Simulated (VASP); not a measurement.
# RbLuS2 (P1) in VASP: single point with PBEsol

Aim: the single point of RbLuS2 with PBEsol.

Program: VASP 6.6.1. These are calculated values, not measurements. Logs are shortened: lines on timing, memory, paths and dates and some standing lists are left out, and cuts for length are marked.

### 1 The cell of the first run

The typed cell holds 8 atoms: a = 6.594 Å, b = 6.678 Å, c = 6.684 Å, α = 106.61°, β = 106.13°, γ = 116.44°.

### 2 Single point, PBEsol

Input file INCAR:

```
PREC = Accurate
ENCUT = 600
EDIFF = 1E-6
ISMEAR = -1
SIGMA = 0.05
LREAL = F
LASPH = T
NELM = 120
ALGO = Normal
ISIF = 2
LWAVE = F
LCHARG = T
GGA = PS
LELF = T
LVHAR = T
NBANDS = 56
GGA_COMPAT = F
```

Input file KPOINTS:

```
Automatic mesh
0
Gamma
  4 4 4
```

Input file POSCAR:

```
RbLuS2
1.0
   -3.9903570838      3.9527124115      3.4554809077
    3.9896371695     -4.0228034581      3.5348941947
    3.9945271282      4.0265208407     -3.5357053347
Rb Lu S
2 2 4
Direct
    0.7482928448      0.7395472377     -0.0145077629
    0.2481039037      0.2461189138     -0.0081403843
    0.2480962688      0.7464251506      0.4925117072
    0.7480034826      0.2389360441      0.4848534608
    0.1633840036      0.6577724312      0.8185619602
    0.6635565533      0.8280355318      0.4889300948
    0.3325582246      0.1573441145      0.4884414093
    0.8327353053      0.3276035073      0.1588031443
```

Potentials or basis: VASP PAW PBE potentials, release 64 (Rb_sv, Lu, S).

The run is started by

```
$ cat potpaw_PBE.64/Rb_sv/POTCAR potpaw_PBE.64/Lu/POTCAR potpaw_PBE.64/S/POTCAR > POTCAR
$ mpirun -np 1 vasp_std > vasp.out
```

OUTCAR:

```text
PREC = Accurate
   ENCUT = 600
   EDIFF = 1E-6
   ISMEAR = -1
   LREAL = F
   LASPH = T
   NELM = 120
   ISIF = 2
   GGA = PS

 ion  position               nearest neighbor table
   1  0.748  0.740  0.985-   5 3.42   7 3.43   7 3.44   5 3.44   8 3.47   6 3.47   8 3.49   6 3.49
                             2 3.50   2 3.50   4 3.99   3 3.99   3 3.99   4 4.00   2 5.60   2 5.61
   2  0.248  0.246  0.992-   8 3.42   6 3.42   8 3.44   6 3.44   5 3.47   7 3.47   5 3.49   7 3.49
                             1 3.50   1 3.50   3 3.99   4 3.99   4 3.99   3 4.00   1 5.60   1 5.61
   3  0.248  0.746  0.493-   8 2.55   6 2.55   5 2.56   7 2.56   4 3.50   4 3.50   2 3.99   1 3.99
                             1 3.99   2 4.00
   4  0.748  0.239  0.485-   7 2.55   5 2.55   6 2.56   8 2.56   3 3.50   3 3.50   1 3.99   2 3.99
                             2 3.99   1 4.00
   5  0.163  0.658  0.819-   4 2.55   3 2.56   1 3.42   1 3.44   2 3.47   2 3.49
   6  0.664  0.828  0.489-   3 2.55   4 2.56   2 3.42   2 3.44   1 3.47   1 3.49
   7  0.333  0.157  0.488-   4 2.55   3 2.56   1 3.43   1 3.44   2 3.47   2 3.49
   8  0.833  0.328  0.159-   3 2.55   4 2.56   2 3.42   2 3.44   1 3.47   1 3.49

  LATTYP: Found a triclinic cell.
 ALAT       =    13.1239787103
 B/A-ratio  =     0.6083646873
 C/A-ratio  =     0.5326682311
 COS(alpha) =     0.0002092380
 COS(beta)  =     0.2726292605
 COS(gamma) =     0.9129034780

  Lattice vectors:

 A1 = (  11.9786914259,   4.0302382233,  -3.5365164747)
 A2 = (   7.9841642977,   0.0037173826,  -0.0008111400)
 A3 = (   0.0007199143,   0.0700910466,  -6.9903751024)

Analysis of symmetry for initial positions (statically):
=====================================================================
 Subroutine PRICEL returns:
 Original cell was already a primitive cell.

 Routine SETGRP: Setting up the symmetry group for a
 triclinic supercell.

 Subroutine GETGRP returns: Found  1 space group operations
 (whereof  1 operations were pure point group operations)
 out of a pool of  2 trial point group operations.

The static configuration has the point symmetry C_1 .

Analysis of symmetry for dynamics (positions and initial velocities):
=====================================================================
 Subroutine PRICEL returns:
 Original cell was already a primitive cell.

 Routine SETGRP: Setting up the symmetry group for a
 triclinic supercell.

 Subroutine GETGRP returns: Found  1 space group operations
 (whereof  1 operations were pure point group operations)
 out of a pool of  2 trial point group operations.
[... 119 lines left out ...]
   ISIF   =      2    stress and relaxation
   ISYM   =      2    0-nonsym 1-usesym 2-fastsym
   POTIM  = 0.5000    time-step for ionic-motion
   TEBEG  =    0.0;   TEEND  =   0.0 temperature during run
   PSTRESS=    0.0 pullay stress
   NELECT =      92.0000    total number of electrons
   NUPDOWN=      -1.0000    fix difference up-down
   EMIN   =  10.00;   EMAX   =-10.00  energy-range for DOS
   EFERMI =   0.00;   METHOD = LEGACY
   ISMEAR =    -1;   SIGMA  =   0.05  broadening in eV -4-tet -1-fermi 0-gaus
   EFERMI_NEDOS =   21; number of points for ismear=-14 and -15
   IALGO  =     38    algorithm
   IMIX   =      4    mixing-type and parameters
     AMIX     =   0.40;   BMIX     =  1.00
     AMIX_MAG =   1.60;   BMIX_MAG =  1.00
  volume/ion in A,a.u.               =      27.83       187.81
  Fermi-wavevector in a.u.,A,eV,Ry     =   1.219359  2.304255 20.229647  1.486837
  Thomas-Fermi vector in A             =   2.354614
   LORBIT       =      0    0 simple, 1 ext, 2 COOP (PROOUT), +10 PAW based schemes
   GGA     = PS    functional components
   LHFCALC =     F    Hartree Fock is set to
   AEXX    =    0.0000 exact exchange contribution
   IVDW    =     0    specifies the selected vdW correction
   LEPSILON=     F    determine dielectric tensor
   LRPA    =     F    only Hartree local field effects (RPA)
 non-spin polarized calculation
  energy-cutoff  :      600.00
  volume of cell :      222.65
 maximum number of plane-waves:      7450
 NGX is ok and might be reduce to    54
   NGX = 27   NGY = 27   NGZ = 27

 number of electron      92.0000009 magnetization

 Free energy of the ion-electron system (eV)
  ---------------------------------------------------
  ext. energy  EPLUGINS =         0.00000000
  ---------------------------------------------------
  free energy    TOTEN  =       -42.18293763 eV

  energy without entropy =      -42.18293763  energy(sigma->0) =      -42.18293763

 E-fermi :   1.8433     XC(G=0):  -9.1409

 val. band max:        0.7703463010   @ k =   0.5000   0.5000   0.5000
 cond. band min:       3.2769789258   @ k =   0.5000   0.5000   0.5000
 fundamental gap:      2.5066326247
 Fermi energy:         1.8432767861

 k-point     1 :       0.0000    0.0000    0.0000
  band No.  band energies     occupation
      1     -53.8460      2.00000
      2     -53.8368      2.00000
      3     -24.6607      2.00000
      4     -24.6445      2.00000
      5     -24.6410      2.00000
      6     -24.6407      2.00000
[... 1405 lines left out ...]
     55       6.3891      0.00000
     56       7.2437      0.00000

 [... further k-points ...]

------------------------ aborting loop because EDIFF is reached ----------------------------------------

  FORCE on cell =-STRESS in cart. coord.  units (eV):
  Direction    XX          YY          ZZ          XY          YZ          ZX
  --------------------------------------------------------------------------------------
  -------------------------------------------------------------------------------------
  Total        0.1549039      0.1748062      0.2943964     -0.0013057      0.0031037     -0.0024836
  in kB        1.1146944      1.2579117      2.1184874     -0.0093961      0.0223345     -0.0178720
  external PRESSURE =       1.4970312 kB  Pullay stress =       0.0000000 kB

 VOLUME and BASIS-vectors are now :
 -----------------------------------------------------------------------------
  energy-cutoff  :      600.00
  volume of cell :      222.65
      direct lattice vectors                 reciprocal lattice vectors
    -3.990357084  3.952712411  3.455480908    -0.000044364  0.126776414  0.144324996
     3.989637169 -4.022803458  3.534894195     0.125261820  0.001373090  0.143080508
     3.994527128  4.026520841 -3.535705335     0.125189726  0.125272658  0.001268976

 POSITION                                       TOTAL-FORCE (eV/Angst)
 -----------------------------------------------------------------------------------
      3.90114      3.95084      1.71552         0.000394     -0.000463     -0.000633
      3.95391      3.98434     -1.77960        -0.000221      0.000640     -0.000719
      3.95532     -0.03896      1.75445         0.001400     -0.000907      0.000379
     -0.09477      3.94772      1.71503        -0.001622      0.000350      0.000306
      5.24208      1.29568     -0.00447         0.026317      0.026208     -0.000221
      2.60878      1.26051      3.49121        -0.025728      0.025518     -0.000469
      1.25181      2.64826     -0.02164         0.025755     -0.025290      0.000908
     -1.38155      2.61310      3.47406        -0.026294     -0.026057      0.000449
 -----------------------------------------------------------------------------------
    total drift:                               -0.000491     -0.000478      0.000087

  FREE ENERGIE OF THE ION-ELECTRON SYSTEM (eV)
  ---------------------------------------------------
  free  energy   TOTEN  =       -42.1829376261 eV

  energy  without entropy=      -42.1829376260  energy(sigma->0) =      -42.18293763
```

stdout:

```text
POSCAR found type information on POSCAR RbLuS
 POSCAR found :  3 types and       8 ions
 scaLAPACK will be used
 -----------------------------------------------------------------------------
|                                                                             |
|                                                                             |
|     You enforced a specific xc type in the INCAR file but a different       |
|     I HOPE YOU KNOW WHAT YOU ARE DOING!                                     |
|                                                                             |
 -----------------------------------------------------------------------------

 LDA part: xc-table for (Slater+PW92), standard interpolation
 POSCAR, INCAR and KPOINTS ok, starting setup
 FFT: planning ... GRIDC
 FFT: planning ... GRID_SOFT
 FFT: planning ... GRID
 WAVECAR not read
 entering main loop
```

Run time: 34 min. Hardware: 1 thread of Intel Xeon 8259CL, shared host; peak memory 0.73 GiB.

What came out:

```
Free energy            : -42.1829 eV
Pressure               : 0.1 GPa
Largest force          : 0.037 eV/Å
Band gap on the k mesh : 2.51 eV
```

Forces on the atoms (eV/Å):
```
Rb   0.000  0.000 -0.001
Rb   0.000  0.001 -0.001
Lu   0.001 -0.001  0.000
Lu  -0.002  0.000  0.000
S    0.026  0.026  0.000
S   -0.026  0.026  0.000
S    0.026 -0.025  0.001
S   -0.026 -0.026  0.000
```

Caveat: the PAW data sets were made with another functional, which shifts forces and pressure a little; spin-orbit coupling is left out, which moves the levels of the heavy elements.
